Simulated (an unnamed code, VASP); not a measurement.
# WS2: VASP beside the unnamed code, part 2 of 2

Aim: how closely do two programs agree when they are given the same cell, functional and k mesh? The cell is taken from a series of runs on this material, whose earlier steps may have relaxed, scaled, displaced or heated it; both programs get it as it stands.

VASP 6.6.1 and the unnamed code.

So far: Set-up; VASP: zone-centre phonons, PBEsol, pair 1.

## Step 3: unnamed code: zone-centre phonons, PBEsol, pair 1

Level of this step: the unnamed code beside VASP: Kohn-Sham DFT, plane waves, PBEsol (unnamed code).

The unnamed code runs on its PAW soft_1 files.

The same cell, functional, mesh and smearing now go to the unnamed code, which takes its cutoff from its data sets.

input.yaml reads:

```yaml
crystal:
  lattice:
    - [3.144341319, 0.0, 0.0]
    - [-1.5721706595, 2.6958486659, 0.0]
    - [0.0, 0.0, 29.504]
  atoms:
    - { symbol: W, position: [0.0, 0.0, 0.3389370933] }
    - { symbol: S, position: [0.3346465849, 0.6692931698, 0.3931828375] }
    - { symbol: S, position: [0.6653534151, 0.3307068302, 0.2846913491] }
  periodic: [true, true, false]
kpoints:
  mp_grid: { grid: [15, 15, 1] }
hamiltonian:
  xc: pbesol
  pseudopotentials: { kind: paw, paw: { folder: soft_1 }, xc_functional: pbe }
scf:
  occupations: { method: methfessel_paxton, width: 0.2 }
output:
  eigenvalues: true
phonons:
  method: dfpt
```

On the command line:

```sh
dft run input.yaml --threads 4 --pin off --max-ram 16384MiB --backend cpu --events-out ev --progress --plain --runs-dir out
```

Numbers of over 12 decimals in the logs are rounded to 6 here.

The log of the run:

```text
Warning: crystal.symmetry: narrowed to the stabiliser of the run's FFT grids — unitary ops 4 → 2. A phonons.method: dfpt run fills in the rows of the dynamical matrix that it does not solve by its symmetry operations, which is exact only for operations that map its FFT grids onto themselves: filled in by any other, the frequencies could depend on the order in which like atoms are typed, or, by more than the grids' own error, on where the crystal sits among the grids' points. Excluded: 2 operations. The run can therefore solve more perturbations, solve them on more k-points, or both, and cost more. [rest of the remark cut]
Engine: dft, aarch64-unknown-linux-gnu
Pseudopotentials: kind: paw
Pseudopotential: W, paw, valence charge 14, recommended cutoff 420 eV (normal), soft_1/W.paw
Pseudopotential: S, paw, valence charge 6, recommended cutoff 420 eV (normal), soft_1/S.paw
Functional definition: PBEsol
  exchange = pbesol_x
  correlation = pbesol_c
Crystal: 3 atoms, lattice volume = 250.096 Å³
Basis set: ecut = 420 eV, 4851 PW (Γ), exchange–correlation on 48×48×400 points (8 copies of the dense FFT grid, shifted against one another)
Bands: 17, of which v1, the nominal top of the filled ones, is band 13 counted from 1 (12 counted from 0)
Symmetry: 4 space group operations
k-points: 64 of 225 (irreducible under 2 space group operations, time reversal used)
Non-local potential: W, projectors of the file, l = 0: 3, l = 1: 2, l = 2: 2, l = 3: 1
Non-local potential: S, projectors of the file, l = 0: 2, l = 1: 2, l = 2: 1
PAW form: soft (Blöchl's): semilocal exchange-correlation on the pseudo side does not see the compensation charge
PAW frozen core: W, regenerated for the run's functional, and the local potential with it (the file was generated under x = pbe(κ = 0.804, μ = 0.219515), c = pbe(β = 0.066725))
PAW frozen core: S, regenerated for the run's functional, and the local potential with it (the file was generated under x = pbe(κ = 0.804, μ = 0.219515), c = pbe(β = 0.066725))
PAW one-centre angular grid: W, 590 points (default); XC on 64 Gauss nodes
PAW one-centre angular grid: S, 110 points (default); XC on 64 Gauss nodes
Initial density: superposition of atomic densities (neutral atoms: chi_scale 0, normalization atom)
Initial wavefunctions: pseudopotential atomic-orbital guess
Functional: x = pbesol(κ = 0.804, μ = 0.123457), c = pbesol(β = 0.046)
SCF iter   1: F=—  HF=-12029.574136 eV  |F-HF|=—  |Δ(HF+E_count)|=         —  Δρ=2.02e-2  dr2=1.21e0  ethr=3.10e-3  ⟨swp⟩=16.3  Hψ=12000  notcnv=0
preconditioner: auto → LDOS  [metal: Δε(μ)=0.068 eV  Ē_g=8.930 eV  σ=0.200 eV  W_gap=0.28  n_scr=16 (ndim 8)  ℏωp=10.0 eV  f_vac=0.754  D(μ)=1.39/eV (n_scr^D=8)  β→1.0]
SCF iter   2: F=—  HF=-12029.324347 eV  |F-HF|=—  |Δ(HF+E_count)|=   2.50e-1  S|Δr|=    0.00e0  Δρ=1.09e-2  dr2=6.00e-1  ethr=3.10e-3  ⟨swp⟩=4.9  Hψ=3972  notcnv=0
SCF iter   3: F=—  HF=-12029.154654 eV  |F-HF|=—  |Δ(HF+E_count)|=   1.70e-1  S|Δr|=    0.00e0  Δρ=2.22e-3  dr2=1.46e-2  ethr=2.31e-3  ⟨swp⟩=3.2  Hψ=2629  notcnv=0
SCF iter   4: F=—  HF=-12029.154450 eV  |F-HF|=—  |Δ(HF+E_count)|=   2.04e-4  S|Δr|=    0.00e0  Δρ=8.18e-4  dr2=1.91e-3  ethr=5.62e-5  ⟨swp⟩=3.2  Hψ=2617  notcnv=0
SCF iter   5: F=—  HF=-12029.153972 eV  |F-HF|=—  |Δ(HF+E_count)|=   4.79e-4  S|Δr|=    0.00e0  Δρ=1.95e-4  dr2=3.81e-5  ethr=7.36e-6  ⟨swp⟩=3.6  Hψ=2618  notcnv=0
SCF iter   6: F=—  HF=-12029.154002 eV  |F-HF|=—  |Δ(HF+E_count)|=   3.00e-5  S|Δr|=    0.00e0  Δρ=3.57e-5  dr2=4.73e-6  ethr=1.46e-7  ⟨swp⟩=3.4  Hψ=2555  notcnv=0
SCF iter   7: F=—  HF=-12029.154006 eV  |F-HF|=—  |Δ(HF+E_count)|=   4.11e-6  S|Δr|=    0.00e0  Δρ=8.82e-6  dr2=1.41e-7  ethr=1.82e-8  ⟨swp⟩=3.7  Hψ=2288  notcnv=0
SCF iter   8: F=—  HF=-12029.153889 eV  |F-HF|=—  |Δ(HF+E_count)|=   1.17e-4  S|Δr|=    0.00e0  Δρ=2.02e-6  dr2=5.83e-9  ethr=5.41e-10  ⟨swp⟩=3.5  Hψ=2651  notcnv=0
SCF iter   9: F=—  HF=-12029.153889 eV  |F-HF|=—  |Δ(HF+E_count)|=   3.03e-8  S|Δr|=    0.00e0  Δρ=4.52e-7  dr2=4.12e-10  ethr=2.24e-11  ⟨swp⟩=3.7  Hψ=2702  notcnv=0
SCF iter  10: F=—  HF=-12029.153889 eV  |F-HF|=—  |Δ(HF+E_count)|=  8.75e-10  S|Δr|=    0.00e0  Δρ=1.46e-7  dr2=3.75e-11  ethr=1.58e-12  ⟨swp⟩=3.8  Hψ=2649  notcnv=0
SCF iter  11: F=-12029.153889 eV  HF=-12029.153889 eV  |F-HF|=1.27e-11  |Δ(HF+E_count)|=  2.11e-10  S|Δr|=    0.00e0  Δρ=1.05e-8  dr2=4.17e-13  ethr=1.00e-12  ⟨swp⟩=16.3  Hψ=10127  notcnv=0
SCF 1 converged in 11 iterations: F = -12029.153889 eV  dr2 = 4.17e-13
  greatest PAW one-centre occupation: 0.999 electrons in one spin orbital (limit 2), on the W atom at site 0 (counted from 0), in its partial waves of l = 0
DFPT response loops at Γ: preconditioner auto → none (partly filled bands, converged f_vac=0.760); β = 0.50; Broyden in place of MSR1
SCF converged after 11 iterations
Stability not checked: this state was not tested for a lower state beside it, because cold or Methfessel-Paxton smearing, or corrected tetrahedra, fill the levels in a way that the test cannot read (fill_not_monotonic; see scf.lower_state_search)
Free energy (F): -12029.153889 eV
Harris-Foulkes:  -12029.153889 eV  (|F-HF|=1.27e-11)
Internal energy: -12029.152020 eV  (E = F + TS)
E sigma→0 (E₀):  -12029.153422 eV
Entropy (-TS):   -0.001870 eV (-0.623 meV/atom)
Fermi energy:    -4.873112 eV
--- Per-component energies (eV) ---
  E_band       = -623.953199
  E_kinetic    = 634.718206
  E_local      = -44257.176547  (includes V_loc(G=0)·N_el)
  E_nonlocal   = 46.961584
  E_hartree    = 21765.956559
  E_xc         = -442.294588
  E_vxc        = -396.772072  (∫ρ·V_xc dr)
  E_paw        = -9635.738425  (= ΣΔE_a)
  E_vpaw       = -183.597712  (= ΣTr[D̂ρ^β])
  E_aug_tail   = 0.000156  (compensation charges beyond the density's cutoff)
  E_ewald      = 19858.075279
  E_core_change = 0.345757  (= ΣΔE_core)
  E_smearing   = -0.001870  (= −TS)
  E_closure    = 0.000000  (closes the sum)
  Σ components = -12029.153889   (vs F -12029.153889, Δ=0.00e0)
--- Band table (eV; the first three rows and the last of 64) ---
  k-point 0: bands = [... 9 lower, -8.3443, -6.0870, -5.7134, -5.5889, -5.2133, -5.1313, -1.3912, -1.3601]
  k-point 1: bands = [... 9 lower, -8.0055, -6.3543, -6.1230, -5.9295, -4.8927, -4.8181, -1.6238, -1.4238]
  k-point 2: bands = [... 9 lower, -7.7891, -7.2711, -6.6277, -6.0346, -4.6943, -4.3520, -2.0681, -1.4617]
  k-point 63: bands = [... 9 lower, -9.5789, -9.2345, -8.1155, -5.2497, -4.6048, -2.5221, -2.4206, -0.2569]
--- Phonons (Γ-DFPT): 9 representative perturbations + reference, on 64 of 225 k-points (Σ response iterations 40) ---
  ASR residual: 4.671e-5 → 0.000e0 eV/Å²; symmetrization residual: 1.519e-5 eV/Å²
  The last average, over the group as it would stand without the narrowing to the FFT grids, took up to 1.361e-6 eV/Å² of the zone centre's force constants
  ASR residual per site (eV/Å²): 4.67e-5 2.06e-5 1.69e-5
  Γ frequencies (cm⁻¹): 0.00 0.00 0.00 215.52 225.78 273.27 273.39 370.29 386.70
  non-analytic LO–TO correction: not included (Born effective charges unavailable; polar crystals: no LO–TO splitting at Γ)
```

It took 78 s on 4 threads of Arm Neoverse V1, shared host; peak memory 1.2 GiB.

In the SCF lines HF is the Harris–Foulkes energy and dr2 the Hartree energy of the density residual, in eV; the loop may stop once dr2 is under the threshold and the program's other checks hold. Hψ counts applications of the Hamiltonian.

## Step 4: Differences

Known differences besides the potentials themselves: the unnamed code cuts the interaction across the vacuum, VASP repeats the sheet without a dipole correction; the data sets hold 26 valence electrons in the unnamed code (on its PAW soft_1 files) and 18 in VASP; the cutoff is 420 eV in the unnamed code and 600 eV in VASP; the unnamed code makes its cores anew for this functional, VASP keeps those of its PBE data sets. Total energies have different zeros and are not compared.

Compared:

```csv
quantity,unnamed code,VASP,difference
optical mode 1 (cm⁻¹),215.5,219.8,-1.95 %
optical mode 2 (cm⁻¹),225.8,229.1,-1.46 %
optical mode 3 (cm⁻¹),273.3,275.5,-0.80 %
optical mode 4 (cm⁻¹),273.4,275.9,-0.92 %
optical mode 5 (cm⁻¹),370.3,375.1,-1.28 %
optical mode 6 (cm⁻¹),386.7,388.3,-0.42 %
```

Modes are paired by rising frequency, not by their patterns, so a pair may set unlike modes beside each other; they are those without the splitting of longitudinal modes. Where the cell holds vacuum, a pressure given here is an average over it and none of the material.

## Step 5: unnamed code: zone-centre phonons, PBEsol, pair 2

Second derivatives magnify differences that forces hide, and they need a tight electronic threshold.

The cell is taken from a series of runs on this material, whose earlier steps may have relaxed, scaled, displaced or heated it; both programs get it as it stands.

input.yaml, the sections that differ from step 3:

```yaml
crystal:
  lattice:
    - [3.144341319, 0.0, 0.0]
    - [-1.5721706595, 2.7230794605, 0.0]
    - [0.0, 0.0, 29.504]
  atoms:
    - { symbol: W, position: [0.0, 0.0, 0.3389370933] }
    - { symbol: S, position: [0.3333333333, 0.6666666667, 0.3928648572] }
    - { symbol: S, position: [0.6666666667, 0.3333333333, 0.2850093294] }
  periodic: [true, true, false]
# kpoints, hamiltonian, scf, output, phonons: as in step 3
```

The log of the run:

```text
[...]
Crystal: 3 atoms, lattice volume = 252.622 Å³
Basis set: ecut = 420 eV, 4923 PW (Γ), exchange–correlation on 48×48×400 points (8 copies of the dense FFT grid, shifted against one another)
Bands: 17, of which v1, the nominal top of the filled ones, is band 13 counted from 1 (12 counted from 0)
Symmetry: 12 space group operations
[...]
k-point 2: bands = [... 9 lower, -7.8023, -7.3262, -6.6036, -6.0301, -4.7011, -4.3532, -2.0911, -1.4610]
  k-point 63: bands = [... 9 lower, -9.5641, -9.2192, -8.1073, -5.2498, -4.6139, -2.5295, -2.4292, -0.2510]
[...]
ASR residual: 1.748e-5 → 0.000e0 eV/Å²; symmetrization residual: 1.587e-5 eV/Å²
[...]
ASR residual per site (eV/Å²): 1.75e-5 1.55e-5 1.43e-5
  Γ frequencies (cm⁻¹): 0.00 0.00 0.00 218.98 218.98 272.87 272.87 368.42 386.47
[...]
[key lines of the parts left out:]
SCF converged after 11 iterations
Free energy (F): -12029.156638 eV
Fermi energy:    -4.869870 eV
```

Wall time 62 s (4 threads of Arm Neoverse V1, shared host); peak memory 1.2 GiB.

## Step 6: VASP: zone-centre phonons, PBEsol, pair 2

The same cell, functional, mesh and smearing now go to VASP, with its own data sets.

INCAR reads:

```
SYSTEM = WS2
PREC = Accurate
ENCUT = 600
EDIFF = 1E-08
NELM = 120
ISMEAR = 1
SIGMA = 0.2
LREAL = .FALSE.
ALGO = Normal
GGA = PS
NBANDS = 15
LASPH = .TRUE.
LORBIT = 11
LWAVE = .FALSE.
LCHARG = .FALSE.
ISIF = 2
IBRION = 8
GGA_COMPAT = .FALSE.
NELMDL = -8
KPAR = 2
```

POSCAR reads:

```
WS2
1.0
    3.1443413190      0.0000000000      0.0000000000
   -1.5721706595      2.7230794605      0.0000000000
    0.0000000000      0.0000000000     29.5040000000
W S
1 2
Direct
    0.0000000000      0.0000000000      0.3389370933
    0.3333333333      0.6666666667      0.3928648572
    0.6666666667      0.3333333333      0.2850093294
```

KPOINTS reads:

```
Automatic mesh
0
Gamma
15 15 1
0 0 0
```

The projector-augmented-wave data sets are W and S (PBE family, release 64).

On the command line:

```sh
mpirun -np 2 vasp_std
```

The log of the run:

```text
[banner, memory and clock lines left out]
running    2 mpi-ranks, on    1 nodes
[...]
[... a notice as in an earlier step ...]

 LDA part: xc-table for (Slater+PW92), standard interpolation
 POSCAR, INCAR and KPOINTS ok, starting setup
[...]
entering main loop
       N       E                     dE             d eps       ncg     rms          rms(c)
DAV:   1     0.144020181021E+03    0.14402E+03   -0.61283E+03   810   0.945E+02
DAV:   2    -0.660861905480E+01   -0.15063E+03   -0.14053E+03  1388   0.169E+02
DAV:   3    -0.253986532070E+02   -0.18790E+02   -0.18570E+02  1104   0.743E+01
DAV:   4    -0.258175170592E+02   -0.41886E+00   -0.41332E+00  1128   0.136E+01
[...]
DAV:  29    -0.243956402256E+02   -0.21946E-07    0.68335E-10   846   0.596E-05    0.506E-05
DAV:  30    -0.243956402510E+02   -0.25402E-07    0.61743E-10   699   0.798E-05    0.396E-05
DAV:  31    -0.243956402554E+02   -0.43894E-08    0.76301E-10   755   0.374E-05
   1 F= -.24395640E+02 E0= -.24394959E+02  d E =-.204485E-02
[...]
RMM:   6    -0.925323882173E-01    0.17315E-04    0.62703E-08  6145   0.335E-03    0.264E-03
RMM:   7    -0.925416462535E-01   -0.92580E-05    0.85143E-08  6056   0.131E-03    0.698E-04
RMM:   8    -0.925416469809E-01   -0.72732E-09   -0.13247E-08  6315   0.351E-04    0.271E-04
 first order change of Fermi-energy   0.56428E-04
 force on displaced ion       2 direction 1 :  -6.601   0.002   0.005
 Linear response progress:
  Degree of freedom:   4/  4
       N       E                     dE             d eps       ncg     rms          rms(c)
RMM:   1    -0.162045161072E+00   -0.16205E+00    0.21591E-02  1929   0.218E+00
RMM:   2    -0.158871215268E+00    0.31739E-02   -0.35025E-03  1311   0.444E-01    0.358E-01
RMM:   3    -0.158852817676E+00    0.18398E-04   -0.41960E-04  1374   0.124E-01    0.251E-01
RMM:   4    -0.159159977849E+00   -0.30716E-03   -0.40057E-04  1356   0.951E-02    0.627E-02
[...]
RMM:  14    -0.159027851214E+00   -0.16191E-06   -0.13158E-07  1570   0.698E-05    0.158E-05
RMM:  15    -0.159028048864E+00   -0.19765E-06   -0.73811E-09  1560   0.790E-05    0.117E-05
RMM:  16    -0.159028040412E+00    0.84516E-08    0.24574E-08  1590   0.521E-05    0.366E-06
 first order change of Fermi-energy  -0.55437E+00
 force on displaced ion       2 direction 3 :   0.000  -0.000 -14.788
 Linear response finished
```

OUTCAR, selected parts (step 6):

```text
  Total       -0.1789782     -0.1789782     -0.0637194      0.0000000      0.0000000      0.0000000
  in kB       -1.1351151     -1.1351151     -0.4041211      0.0000000      0.0000000      0.0000000
  external PRESSURE =      -0.8914504 kB  Pullay stress =       0.0000000 kB

 POSITION                                       TOTAL-FORCE (eV/Angst)
 -----------------------------------------------------------------------------------
      0.00000      0.00000     10.00000        -0.000000     -0.000000      0.000000
     -0.00000      1.81539     11.59108         0.000000     -0.000000     -0.017545
      1.57217      0.90769      8.40892        -0.000000      0.000000      0.017545
 -----------------------------------------------------------------------------------
    total drift:                                0.000000     -0.000000     -0.000011

[... 2 further parts left out ...]
```

## Step 7: Differences

What differs besides the data sets and the points named for the pairs above, as far as they apply: the data sets hold 26 valence electrons in the unnamed code (on its PAW soft_1 files) and 18 in VASP. Total energies have different zeros and are not compared.

Compared:

```csv
quantity,unnamed code,VASP,difference
optical mode 1 to 2 (cm⁻¹),219.0,221.4,-1.09 %
optical mode 3 to 4 (cm⁻¹),272.9,275.0,-0.78 %
optical mode 5 (cm⁻¹),368.4,373.2,-1.27 %
optical mode 6 (cm⁻¹),386.5,388.0,-0.39 %
```

Modes are paired by rising frequency, not by their patterns, so a pair may set unlike modes beside each other; they are those without the splitting of longitudinal modes. Where the cell holds vacuum, a pressure given here is an average over it and none of the material.

## Step 8: Summary of results

- r.m.s. difference of the optical zone-centre modes, each program's sorted by frequency (zone-centre phonons, PBEsol, pair 1): 3.3 cm⁻¹
- difference in optical mode 1 (zone-centre phonons, PBEsol, pair 1): -2.0 %
- r.m.s. difference of the optical zone-centre modes, each program's sorted by frequency (zone-centre phonons, PBEsol, pair 2): 2.8 cm⁻¹
- difference in optical mode 5 (zone-centre phonons, PBEsol, pair 2): -1.3 %

The r.m.s. difference of the optical zone-centre modes, each program's sorted by frequency is 3.3 cm⁻¹ (zone-centre phonons, PBEsol, pair 1). The data sets hold unlike numbers of valence electrons (26 in the unnamed code and 18 in VASP), so part of the differences may come from the potentials. Among the rows given in per cent, the largest difference of the zone-centre phonons, PBEsol, pair 1 pair is in optical mode 1, -2.0 %. Among the rows given in per cent, the largest difference of the zone-centre phonons, PBEsol, pair 2 pair is in optical mode 5, -1.3 %. Such differences can come from data sets, numerical settings and the points named under the comparisons, not from the functional's error against experiment.

[Lines on the potential files, build, host, timing and source positions are cut from VASP's logs without a mark.]

[Logs are printed without paths, hosts, clocks, repeated set-up lines and the standing remarks that a program may print on its own settings, such as how far it seeks lower states.]

[Hosts, paths, dates, database ids (printed as entryN), source tags and the programs' standing remarks are cut or masked in the printed files.]

[VASP runs that did not converge can be left out without a line of their own.]
